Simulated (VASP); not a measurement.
These are vdW-DF-cx, VASP's PBE PAW potentials (set 64) (plane waves; VASP 6.6.1) values and carry that method's errors.

A VASP calculation is set up with these files.

File KPOINTS:
```
Automatic
0
gamma
  7 7 7
0 0 0
```

### POSCAR
```
Sb
1
    3.9547166865    -2.1933486110    -0.0241927955
    3.9547166865     2.1933486110    -0.0241927955
    2.7603116545     0.0000000000     3.5821537481
Sb
2
Direct
  0.2356047373   0.2356047373   0.2356047373
  0.7643952627   0.7643952627   0.7643952627
```

### INCAR
```
SYSTEM = Sb
PREC = Accurate
ENCUT = 520
EDIFF = 1E-7
NELM = 100
ALGO = Normal
LREAL = .FALSE.
LASPH = .TRUE.
ISMEAR = 0
SIGMA = 0.05
GGA = CX
LUSE_VDW = .TRUE.
AGGAC = 0.0
LMAXMIX = 4
LWAVE = .FALSE.
LCHARG = .FALSE.
ISIF = 4
IBRION = 2
NSW = 30
EDIFFG = -0.01
```

POTCAR, in this order: Sb (PBE.64 set). Program: vasp_std.

Output of the run:

### OSZICAR
```
       N       E                     dE             d eps       ncg     rms          rms(c)
DAV:   1     0.417766151797E+02    0.41777E+02   -0.37048E+03   792   0.871E+02
DAV:   2    -0.313338760668E+01   -0.44910E+02   -0.44052E+02  1165   0.124E+02
DAV:   3    -0.471108228720E+01   -0.15777E+01   -0.15210E+01   950   0.284E+01
DAV:   4    -0.472578289369E+01   -0.14701E-01   -0.14699E-01   950   0.312E+00
DAV:   5    -0.472590725700E+01   -0.12436E-03   -0.12436E-03   896   0.292E-01    0.256E+00
DAV:   6    -0.472621944786E+01   -0.31219E-03   -0.19365E-03   884   0.406E-01    0.154E+00
DAV:   7    -0.472652688391E+01   -0.30744E-03   -0.50707E-03   813   0.634E-01    0.814E-02
DAV:   8    -0.472663395224E+01   -0.10707E-03   -0.12248E-04   911   0.896E-02    0.164E-02
DAV:   9    -0.472664944345E+01   -0.15491E-04   -0.17472E-05   822   0.335E-02    0.337E-03
DAV:  10    -0.472665024326E+01   -0.79982E-06   -0.15316E-06   957   0.849E-03    0.977E-04
DAV:  11    -0.472665030700E+01   -0.63736E-07   -0.19230E-07   760   0.333E-03
   1 F= -.47266503E+01 E0= -.47266503E+01  d E =-.472665E+01
       N       E                     dE             d eps       ncg     rms          rms(c)
DAV:   1    -0.472795606947E+01   -0.13058E-02   -0.30532E-02   850   0.108E+00    0.393E-02
DAV:   2    -0.472802647144E+01   -0.70402E-04   -0.78517E-04   864   0.236E-01    0.147E-02
DAV:   3    -0.472802585776E+01    0.61367E-06   -0.10447E-05   972   0.288E-02    0.721E-03
DAV:   4    -0.472802642119E+01   -0.56343E-06   -0.18734E-06   828   0.911E-03    0.188E-03
DAV:   5    -0.472802651878E+01   -0.97584E-07   -0.47834E-08   438   0.194E-03
   2 F= -.47280265E+01 E0= -.47280265E+01  d E =-.137621E-02
       N       E                     dE             d eps       ncg     rms          rms(c)
DAV:   1    -0.472871881268E+01   -0.69239E-03   -0.69352E-02   850   0.162E+00    0.616E-02
DAV:   2    -0.472887812743E+01   -0.15931E-03   -0.17988E-03   862   0.356E-01    0.220E-02
DAV:   3    -0.472887584448E+01    0.22829E-05   -0.24024E-05   973   0.436E-02    0.109E-02
DAV:   4    -0.472887653798E+01   -0.69350E-06   -0.45685E-06   829   0.140E-02    0.287E-03
DAV:   5    -0.472887671349E+01   -0.17551E-06   -0.11711E-07   572   0.299E-03    0.899E-04
DAV:   6    -0.472887672767E+01   -0.14178E-07   -0.22733E-08   402   0.121E-03
   3 F= -.47288767E+01 E0= -.47288767E+01  d E =-.222642E-02
       N       E                     dE             d eps       ncg     rms          rms(c)
DAV:   1    -0.472887818989E+01   -0.14764E-05   -0.19190E-04   850   0.857E-02    0.314E-03
DAV:   2    -0.472887874497E+01   -0.55508E-06   -0.49746E-06   872   0.187E-02    0.115E-03
DAV:   3    -0.472887880470E+01   -0.59722E-07   -0.60899E-08   559   0.226E-03
   4 F= -.47288788E+01 E0= -.47288788E+01  d E =-.222850E-02
       N       E                     dE             d eps       ncg     rms          rms(c)
DAV:   1    -0.472901167258E+01   -0.13293E-03   -0.44765E-03   808   0.386E-01    0.271E-02
DAV:   2    -0.472900200888E+01    0.96637E-05   -0.12211E-04   819   0.856E-02    0.161E-02
DAV:   3    -0.472899568504E+01    0.63238E-05   -0.33424E-05   957   0.340E-02    0.297E-03
DAV:   4    -0.472899583953E+01   -0.15449E-06   -0.25423E-06   810   0.123E-02    0.187E-03
DAV:   5    -0.472899589618E+01   -0.56652E-07   -0.24499E-07   686   0.362E-03
   5 F= -.47289959E+01 E0= -.47289959E+01  d E =-.117091E-03
       N       E                     dE             d eps       ncg     rms          rms(c)
DAV:   1    -0.472904100806E+01   -0.45169E-04   -0.34201E-03   809   0.338E-01    0.236E-02
DAV:   2    -0.472903364415E+01    0.73639E-05   -0.93542E-05   817   0.749E-02    0.140E-02
DAV:   3    -0.472902886493E+01    0.47792E-05   -0.25672E-05   965   0.298E-02    0.262E-03
DAV:   4    -0.472902898732E+01   -0.12239E-06   -0.19541E-06   813   0.108E-02    0.164E-03
DAV:   5    -0.472902903453E+01   -0.47206E-07   -0.18569E-07   540   0.319E-03
   6 F= -.47290290E+01 E0= -.47290290E+01  d E =-.150230E-03
```

**OUTCAR**
```
------------------------ aborting loop because EDIFF is reached ----------------------------------------
  FORCE on cell =-STRESS in cart. coord.  units (eV):
  Direction    XX          YY          ZZ          XY          YZ          ZX
  --------------------------------------------------------------------------------------
  Total       -0.4746260     -0.4749751     -0.4749369      0.0000000      0.0000000      0.0001157
  in kB      -12.1793014    -12.1882618    -12.1872810      0.0000000      0.0000000      0.0029698
  external PRESSURE =     -12.1849480 kB  Pullay stress =       0.0000000 kB
  volume of cell :       62.44
      direct lattice vectors                 reciprocal lattice vectors
     3.975599304 -2.186561192 -0.013148463     0.125444648 -0.228669567 -0.097528168
     3.975599304  2.186561192 -0.013148463     0.125444648  0.228669567 -0.097528168
     2.784890464  0.000000000  3.582038003     0.000920931 -0.000000000  0.278454698
 POSITION                                       TOTAL-FORCE (eV/Angst)
 -----------------------------------------------------------------------------------
      2.51378      0.00000      0.83255         0.000869      0.000000      0.000288
      8.22231      0.00000      2.72319        -0.000869      0.000000     -0.000288
 -----------------------------------------------------------------------------------
    total drift:                                0.000000      0.000000     -0.000000
  FREE ENERGIE OF THE ION-ELECTRON SYSTEM (eV)
  ---------------------------------------------------
  free  energy   TOTEN  =        -4.7290290345 eV

  energy  without entropy=       -4.7290290332  energy(sigma->0) =       -4.72902903

 reached required accuracy - stopping structural energy minimisation
```
(Selected blocks of OUTCAR.)

CONTCAR:
```
Sb
   1.00000000000000
     3.9755993038812902   -2.1865611922792616   -0.0131484631923789
     3.9755993038812902    2.1865611922792616   -0.0131484631923789
     2.7848904640999184    0.0000000000000000    3.5820380033545525
  Sb
     2
Direct
     0.2341427666104064    0.2341427666104064    0.2341427666195863
     0.7658572333895936    0.7658572333895936    0.7658572333804137
```

The compound is Sb in the a7 structure. This cell is one point of a volume scan, at 1.03 of the reference volume. Symmetry was kept, so distortions that lower it aren't found.
